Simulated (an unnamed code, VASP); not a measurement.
# Cross-check of WS2 (armchair WS2 ribbon N=8 bare edges) between VASP and the unnamed code, part 2 of 3

Wanted: the spread between two codes on one cell, functional and k mesh. Of the first pair: The structure shown is the start of the unnamed-code relaxation below; VASP solves that cell, so the two are compared at the walk's first step.

VASP 6.6.1 and the unnamed code.

So far: Set-up; the unnamed code: relaxation, PBE.

## 3. VASP: single point, PBE, start cell, pair 1

Level of this step: PBE, zero-moment start; plane waves and PAW (W, S) (VASP).

The same cell, functional, mesh and smearing now go to VASP, with its own data sets.

Lines of VASP's logs that name or quote its potential files are left out.

Contents of INCAR:

```
SYSTEM = WS2
PREC = Accurate
ENCUT = 520
EDIFF = 1E-06
NELM = 200
ISMEAR = -1
SIGMA = 0.05
LREAL = .FALSE.
ALGO = Normal
GGA = PE
NBANDS = 108
ISPIN = 2
MAGMOM = -0 0 -0 0 0 -0 0 -0 0 0 -0 -0 0 0 -0 -0 -0 -0 0 0 -0 -0 0 0
LASPH = .TRUE.
LMAXMIX = 4
LORBIT = 11
LWAVE = .FALSE.
LCHARG = .FALSE.
ISIF = 2
GGA_COMPAT = .FALSE.
KPAR = 4
```

Contents of POSCAR:

```
WS2
1.0
   18.1300000000      0.0000000000      0.0000000000
    0.0000000000     10.1400000000      0.0000000000
    0.0000000000      0.0000000000      5.5079220000
W S
8 16
Direct
    0.1930501931      0.5000000000      0.0000000000
    0.3684500827      0.5000000000      0.0000000000
    0.5438499724      0.5000000000      0.0000000000
    0.7192498621      0.5000000000      0.0000000000
    0.2807501379      0.5000000000      0.5000000000
    0.4561500276      0.5000000000      0.5000000000
    0.6315499173      0.5000000000      0.5000000000
    0.8069498069      0.5000000000      0.5000000000
    0.1930501931      0.6548323471      0.3333333333
    0.1930501931      0.3451676529      0.3333333333
    0.3684500827      0.6548323471      0.3333333333
    0.3684500827      0.3451676529      0.3333333333
    0.5438499724      0.6548323471      0.3333333333
    0.5438499724      0.3451676529      0.3333333333
    0.7192498621      0.6548323471      0.3333333333
    0.7192498621      0.3451676529      0.3333333333
    0.2807501379      0.6548323471      0.8333333333
    0.2807501379      0.3451676529      0.8333333333
    0.4561500276      0.6548323471      0.8333333333
    0.4561500276      0.3451676529      0.8333333333
    0.6315499173      0.6548323471      0.8333333333
    0.6315499173      0.3451676529      0.8333333333
    0.8069498069      0.6548323471      0.8333333333
    0.8069498069      0.3451676529      0.8333333333
```

Contents of KPOINTS:

```
Automatic mesh
0
Gamma
1 1 15
0 0 0
```

Potentials, in the order of the species: W and S (PBE family, release 64).

Run with:

```console
$ mpirun -np 4 vasp_std
```

Numbers of over 12 decimals in the logs are rounded to 6 here.

What it wrote:

```text
[banner, memory and clock lines left out]
running    4 mpi-ranks, on    1 nodes
 distrk:  each k-point on    1 cores,    4 groups
 distr:  one band on    1 cores,    1 groups

 POSCAR found type information on POSCAR W S
 POSCAR found :  2 types and      24 ions
|                                                                             |
|               ----> ADVICE to this user running VASP <----                  |
|                                                                             |
|     You have a (more or less) 'large supercell' and for larger cells it     |
|     might be more efficient to use real-space projection operators.         |
|     Therefore, try LREAL= Auto in the INCAR file.                           |
|     Mind: For very accurate calculation, you might also keep the            |
|     reciprocal projection scheme (i.e. LREAL=.FALSE.).                      |
|                                                                             |

 LDA part: xc-table for (Slater+PW92), standard interpolation
 POSCAR, INCAR and KPOINTS ok, starting setup
 FFT: planning ... GRIDC
 FFT: planning ... GRID_SOFT
 FFT: planning ... GRID
 WAVECAR not read
 entering main loop
       N       E                     dE             d eps       ncg     rms          rms(c)
DAV:   1     0.938247928973E+03    0.93825E+03   -0.53263E+04  3456   0.106E+03
DAV:   2    -0.598724213161E+02   -0.99812E+03   -0.93348E+03  4888   0.221E+02
DAV:   3    -0.191889529791E+03   -0.13202E+03   -0.13001E+03  4208   0.838E+01
DAV:   4    -0.196148310641E+03   -0.42588E+01   -0.42213E+01  4688   0.166E+01
DAV:   5    -0.196263066054E+03   -0.11476E+00   -0.11432E+00  4600   0.267E+00    0.728E+01
DAV:   6    -0.184021657659E+03    0.12241E+02   -0.40682E+01  4780   0.177E+01    0.338E+01
DAV:   7    -0.190825005846E+03   -0.68033E+01   -0.42551E+01  5004   0.263E+01    0.240E+01
DAV:   8    -0.180791417148E+03    0.10034E+02   -0.92950E+00  4680   0.123E+01    0.108E+01
DAV:   9    -0.180135532854E+03    0.65588E+00   -0.20204E+00  4268   0.521E+00    0.349E+00
DAV:  10    -0.180111605729E+03    0.23927E-01   -0.38064E-01  4136   0.180E+00    0.210E+00
DAV:  11    -0.180099129267E+03    0.12476E-01   -0.34451E-02  4552   0.543E-01    0.153E+00
DAV:  12    -0.180099518125E+03   -0.38886E-03   -0.14653E-02  3976   0.334E-01    0.912E-01
DAV:  13    -0.180095589265E+03    0.39289E-02   -0.11689E-02  4656   0.356E-01    0.346E-01
DAV:  14    -0.180095759030E+03   -0.16977E-03   -0.24481E-03  4152   0.155E-01    0.221E-01
[...]
DAV:  19    -0.180096812626E+03   -0.10662E-03   -0.40000E-05  4092   0.208E-02    0.271E-02
DAV:  20    -0.180096896011E+03   -0.83386E-04   -0.18679E-05  3972   0.127E-02    0.192E-02
DAV:  21    -0.180096923712E+03   -0.27701E-04   -0.43140E-06  3928   0.601E-03    0.122E-02
DAV:  22    -0.180096939193E+03   -0.15481E-04   -0.20567E-06  3488   0.385E-03    0.568E-03
DAV:  23    -0.180096945745E+03   -0.65521E-05   -0.43431E-07  3080   0.193E-03    0.346E-03
DAV:  24    -0.180096951082E+03   -0.53369E-05   -0.44820E-07  2936   0.142E-03    0.184E-03
DAV:  25    -0.180096955494E+03   -0.44122E-05   -0.36812E-07  2780   0.117E-03    0.197E-03
DAV:  26    -0.180096956206E+03   -0.71164E-06   -0.91364E-08  2496   0.613E-04
   1 F= -.18009696E+03 E0= -.18008234E+03  d E =-.292278E-01  mag=    -0.0000
```

OUTCAR, selected parts (step 3):

```text
ion  position               nearest neighbor table
   1  0.193  0.500  0.000-  17 2.42  18 2.42   9 2.42  10 2.42   2 3.18   5 3.18   5 3.18
   2  0.368  0.500  0.000-  17 2.42  18 2.42  19 2.42  20 2.42  11 2.42  12 2.42   1 3.18   3 3.18
                             5 3.18   5 3.18   6 3.18   6 3.18
   3  0.544  0.500  0.000-  19 2.42  20 2.42  21 2.42  22 2.42  13 2.42  14 2.42   2 3.18   4 3.18
                             6 3.18   6 3.18   7 3.18   7 3.18
   4  0.719  0.500  0.000-  21 2.42  22 2.42  23 2.42  24 2.42  15 2.42  16 2.42   3 3.18   7 3.18
                             8 3.18   7 3.18   8 3.18
   5  0.281  0.500  0.500-   9 2.42  10 2.42  11 2.42  12 2.42  17 2.42  18 2.42   6 3.18   2 3.18
                             1 3.18   1 3.18   2 3.18
   6  0.456  0.500  0.500-  13 2.42  14 2.42  11 2.42  12 2.42  19 2.42  20 2.42   7 3.18   5 3.18
                             3 3.18   3 3.18   2 3.18   2 3.18
   7  0.632  0.500  0.500-  15 2.42  16 2.42  13 2.42  14 2.42  21 2.42  22 2.42   8 3.18   6 3.18
                             4 3.18   4 3.18   3 3.18   3 3.18
   8  0.807  0.500  0.500-  15 2.42  16 2.42  23 2.42  24 2.42   7 3.18   4 3.18   4 3.18
   9  0.193  0.655  0.333-   5 2.42   1 2.42
  10  0.193  0.345  0.333-   5 2.42   1 2.42
  11  0.368  0.655  0.333-   5 2.42   6 2.42   2 2.42
  12  0.368  0.345  0.333-   5 2.42   6 2.42   2 2.42
  13  0.544  0.655  0.333-   6 2.42   7 2.42   3 2.42
  14  0.544  0.345  0.333-   6 2.42   7 2.42   3 2.42
  15  0.719  0.655  0.333-   7 2.42   8 2.42   4 2.42
  16  0.719  0.345  0.333-   7 2.42   8 2.42   4 2.42
  17  0.281  0.655  0.833-   1 2.42   2 2.42   5 2.42
  18  0.281  0.345  0.833-   1 2.42   2 2.42   5 2.42
  19  0.456  0.655  0.833-   3 2.42   2 2.42   6 2.42
  20  0.456  0.345  0.833-   3 2.42   2 2.42   6 2.42
  21  0.632  0.655  0.833-   4 2.42   3 2.42   7 2.42
  22  0.632  0.345  0.833-   4 2.42   3 2.42   7 2.42
  23  0.807  0.655  0.833-   4 2.42   8 2.42
  24  0.807  0.345  0.833-   4 2.42   8 2.42

  LATTYP: Found a simple orthorhombic cell.
 ALAT       =     5.5079220000
 B/A-ratio  =     1.8409846763
 C/A-ratio  =     3.2916225030

 Subroutine GETGRP returns: Found  4 space group operations
 (whereof  2 operations were pure point group operations)

The static configuration has the point symmetry C_1h.
 The point group associated with its full space group is C_2v.

 Found      8 irreducible k-points:

   k-points           NKPTS =      8   k-points in BZ     NKDIM =      8   number of bands    NBANDS=    108

   dimension x,y,z NGX =   140 NGY =   80 NGZ =   42
   dimension x,y,z NGXF=   280 NGYF=  160 NGZF=   84

   ENCUT  =  520.0 eV  38.22 Ry    6.18 a.u.  33.71 18.85 10.24*2*pi/ulx,y,z

   NELECT =     144.0000    total number of electrons

 k-points in reciprocal lattice and weights: Automatic mesh
   0.00000000  0.00000000  0.00000000       0.067
   0.00000000  0.00000000  0.06666667       0.133
   0.00000000  0.00000000  0.13333333       0.133
   0.00000000  0.00000000  0.20000000       0.133
   0.00000000  0.00000000  0.26666667       0.133
   0.00000000  0.00000000  0.33333333       0.133
   0.00000000  0.00000000  0.40000000       0.133
   0.00000000  0.00000000  0.46666667       0.133

 average (electrostatic) potential at core
       1 -46.8141       2 -46.6404       3 -46.5212       4 -46.4407       5 -46.4407
       6 -46.5212       7 -46.6404       8 -46.8141       9 -91.4616      10 -91.4616
      11 -92.2041      12 -92.2041      13 -92.2797      14 -92.2797      15 -92.3522
      16 -92.3522      17 -92.3522      18 -92.3522      19 -92.2797      20 -92.2797
      21 -92.2041      22 -92.2041      23 -91.4616      24 -91.4616

 E-fermi :  -0.2516

 spin component 1
 k-point     1 :       0.0000    0.0000    0.0000
  band No.  band energies     occupation
    ...
     68      -0.9919      1.00000
     69      -0.8857      1.00000
     70      -0.8559      0.99999
     71      -0.3969      0.94811
     72      -0.3691      0.91289
     73      -0.1121      0.05792
     74      -0.0681      0.02484
     75       0.2436      0.00005
     76       0.2465      0.00005
     77       0.6520      0.00000
    ...

 k-point     2 :       0.0000    0.0000    0.0667
  band No.  band energies     occupation
    ...
     68      -1.0020      1.00000
     69      -0.8860      1.00000
     70      -0.8493      0.99999
     71      -0.3968      0.94801
     72      -0.3746      0.92126
     73      -0.1248      0.07338
     74      -0.0853      0.03467
     75       0.2307      0.00006
     76       0.2380      0.00006
     77       0.6846      0.00000
    ...

 k-point     3 :       0.0000    0.0000    0.1333
  band No.  band energies     occupation
    ...
     68      -1.0330      1.00000
     69      -0.8854      1.00000
     70      -0.8333      0.99999
     71      -0.4294      0.97221
     72      -0.4280      0.97145
     73      -0.1164      0.06268
     74      -0.0715      0.02657
     75       0.1998      0.00012
     76       0.2167      0.00009
     77       0.7376      0.00000
    ...

 k-point     4 :       0.0000    0.0000    0.2000
  band No.  band energies     occupation
    ...
     68      -1.0884      1.00000
     69      -0.8831      1.00000
     70      -0.8180      0.99999
     71      -0.5268      0.99595
     72      -0.5096      0.99429
     73      -0.0499      0.01741
     74       0.0039      0.00600
     75       0.1689      0.00022
     76       0.1934      0.00014
     77       0.7843      0.00000
    ...

 k-point     5 :       0.0000    0.0000    0.2667
  band No.  band energies     occupation
    ...
     68      -1.1697      1.00000
     69      -0.8818      1.00000
     70      -0.8142      0.99999
     71      -0.6192      0.99936
     72      -0.5950      0.99896
     73       0.0431      0.00275
     74       0.0980      0.00092
     75       0.1542      0.00030
     76       0.1786      0.00018
     77       0.8043      0.00000
    ...

 k-point     6 :       0.0000    0.0000    0.3333
  band No.  band energies     occupation
    ...
     68      -1.2714      1.00000
     69      -0.8817      1.00000
     70      -0.8253      0.99999
     71      -0.6801      0.99981
     72      -0.6590      0.99971
     73       0.1347      0.00044
     74       0.1589      0.00027
     75       0.1755      0.00019
     76       0.1811      0.00017
     77       0.7889      0.00000
    ...

  Total       -4.0603218     -5.3280737    -14.9055783      0.0000000      0.0000000      0.0000000
  in kB       -6.4246207     -8.4305764    -23.5849995      0.0000000      0.0000000      0.0000000
  external PRESSURE =     -12.8133989 kB  Pullay stress =       0.0000000 kB

  energy-cutoff  :      520.00
  volume of cell :     1012.57
      direct lattice vectors                 reciprocal lattice vectors
    18.130000000  0.000000000  0.000000000     0.055157198  0.000000000  0.000000000
     0.000000000 10.140000000  0.000000000     0.000000000  0.098619329  0.000000000
     0.000000000  0.000000000  5.507922000     0.000000000  0.000000000  0.181556674

 POSITION                                       TOTAL-FORCE (eV/Angst)
 -----------------------------------------------------------------------------------
      3.50000      5.07000      0.00000         2.447718      0.000000      1.991644
      6.68000      5.07000      0.00000         0.126676      0.000000     -0.177023
      9.86000      5.07000      0.00000        -0.120767      0.000000     -0.056663
     13.04000      5.07000      0.00000         0.418313      0.000000      0.630752
      5.09000      5.07000      2.75396        -0.418313      0.000000      0.630752
      8.27000      5.07000      2.75396         0.120767      0.000000     -0.056663
     11.45000      5.07000      2.75396        -0.126676      0.000000     -0.177023
     14.63000      5.07000      2.75396        -2.447718      0.000000      1.991644
      3.50000      6.64000      1.83597        -0.553864     -0.697180     -1.072343
      3.50000      3.50000      1.83597        -0.553864      0.697180     -1.072343
      6.68000      6.64000      1.83597         0.050171      0.015716     -0.008844
      6.68000      3.50000      1.83597         0.050171     -0.015716     -0.008844
      9.86000      6.64000      1.83597         0.048423      0.029904      0.044451
      9.86000      3.50000      1.83597         0.048423     -0.029904      0.044451
     13.04000      6.64000      1.83597         0.566635     -0.207746     -0.157619
     13.04000      3.50000      1.83597         0.566635      0.207746     -0.157619
      5.09000      6.64000      4.58993        -0.566635     -0.207746     -0.157619
      5.09000      3.50000      4.58993        -0.566635      0.207746     -0.157619
      8.27000      6.64000      4.58993        -0.048423      0.029904      0.044451
      8.27000      3.50000      4.58993        -0.048423     -0.029904      0.044451
     11.45000      6.64000      4.58993        -0.050171      0.015716     -0.008844
     11.45000      3.50000      4.58993        -0.050171     -0.015716     -0.008844
     14.63000      6.64000      4.58993         0.553864     -0.697180     -1.072343
     14.63000      3.50000      4.58993         0.553864      0.697180     -1.072343
 -----------------------------------------------------------------------------------
    total drift:                                0.000000      0.000000     -0.000571

  FREE ENERGIE OF THE ION-ELECTRON SYSTEM (eV)
  ---------------------------------------------------
  free  energy   TOTEN  =      -180.0969562061 eV

  energy  without entropy=     -180.0677284551  energy(sigma->0) =     -180.08234233

 total charge
# of ion       s       p       d       tot
------------------------------------------
    1        0.524   0.438   4.038   5.000
    2        0.560   0.699   4.212   5.471
    3        0.561   0.703   4.228   5.492
    4        0.566   0.691   4.181   5.439
    5        0.566   0.691   4.181   5.439
    6        0.561   0.703   4.228   5.492
    7        0.560   0.699   4.212   5.471
    8        0.524   0.438   4.038   5.000
    9        1.355   2.322   0.000   3.677
   10        1.355   2.322   0.000   3.677
   11        1.361   2.355   0.000   3.716
   12        1.361   2.355   0.000   3.716
   13        1.359   2.357   0.000   3.716
   14        1.359   2.357   0.000   3.716
   15        1.360   2.340   0.000   3.700
   16        1.360   2.340   0.000   3.700
   17        1.360   2.340   0.000   3.700
   18        1.360   2.340   0.000   3.700
   19        1.359   2.357   0.000   3.716
   20        1.359   2.357   0.000   3.716
   21        1.361   2.355   0.000   3.716
   22        1.361   2.355   0.000   3.716
   23        1.355   2.322   0.000   3.677
   24        1.355   2.322   0.000   3.677
--------------------------------------------------
tot         26.163  42.554  33.318 102.036

 magnetization (x)
# of ion       s       p       d       tot
------------------------------------------
    1       -0.000  -0.000  -0.000  -0.000
    2        0.000   0.000   0.000   0.000
    3        0.000   0.000   0.000   0.000
    4        0.000   0.000   0.000   0.000
    5        0.000   0.000   0.000   0.000
    6        0.000   0.000   0.000   0.000
    7        0.000   0.000   0.000   0.000
    8       -0.000  -0.000  -0.000  -0.000
    9        0.000   0.000   0.000   0.000
   10        0.000   0.000   0.000   0.000
   11       -0.000  -0.000   0.000  -0.000
   12       -0.000  -0.000   0.000  -0.000
   13       -0.000   0.000   0.000   0.000
   14       -0.000   0.000   0.000   0.000
   15        0.000   0.000   0.000   0.000
   16        0.000   0.000   0.000   0.000
   17        0.000   0.000   0.000   0.000
   18        0.000   0.000   0.000   0.000
   19       -0.000   0.000   0.000   0.000
   20       -0.000   0.000   0.000   0.000
   21       -0.000  -0.000   0.000  -0.000
   22       -0.000  -0.000   0.000  -0.000
   23        0.000   0.000   0.000   0.000
   24        0.000   0.000   0.000   0.000
--------------------------------------------------
tot         -0.000   0.000  -0.000  -0.000

[... 6 further parts left out ...]
```

This run allows spin, but its moments start at zero, where symmetry between the spins tends to hold them, although W can carry a moment.

## 4. Comparison

Known differences besides the potentials themselves: the data sets hold 208 valence electrons in the unnamed code (on its default PAW (the set named soft_2) files) and 144 in VASP; the cutoff is 420 eV in the unnamed code and 520 eV in VASP. Total energies have different zeros and are not compared.

Forces on 8 of the 24 atoms, those with the largest forces and the largest differences (eV/Å; atoms numbered as in POSCAR):

```tsv
atom	unnamed code x, y, z	VASP x, y, z
W1	2.383, 0.000, 1.978	2.448, 0.000, 1.992
W5	-0.452, 0.000, 0.623	-0.418, 0.000, 0.631
W8	-2.383, 0.000, 1.978	-2.448, 0.000, 1.992
S9	-0.580, -0.646, -1.056	-0.554, -0.697, -1.072
S10	-0.580, 0.646, -1.056	-0.554, 0.697, -1.072
S16	0.563, 0.142, -0.164	0.567, 0.208, -0.158
S23	0.580, -0.646, -1.056	0.554, -0.697, -1.072
S24	0.580, 0.646, -1.056	0.554, 0.697, -1.072
```

The forces differ by 32 meV/Å r.m.s., which is 4.9 % of the r.m.s. force of 0.651 eV/Å (both taken over all components). Moments aren't recorded for both runs of this pair, so they may hold unlike magnetic states.

## 5. The unnamed code: relaxation, PBE

This run makes the geometry at which the two programs are then compared. The cell compared in this pair holds 1006.66 Å³, against 1012.57 Å³ for the pair before.

The structure compared here is the end of the unnamed-code relaxation.

This is the run of step 2 again, met here at its other cell.

(Part 2 of 3 ends here.)

[Lines on the potential files, build, host, timing and source positions are cut from VASP's logs without a mark.]

[Logs are printed without paths, hosts, clocks, repeated set-up lines and the standing remarks that a program may print on its own settings, such as how far it seeks lower states.]

[Hosts, paths, dates, database ids (printed as entryN), source tags and the programs' standing remarks are cut or masked in the printed files.]

[VASP runs that did not converge can be left out without a line of their own.]
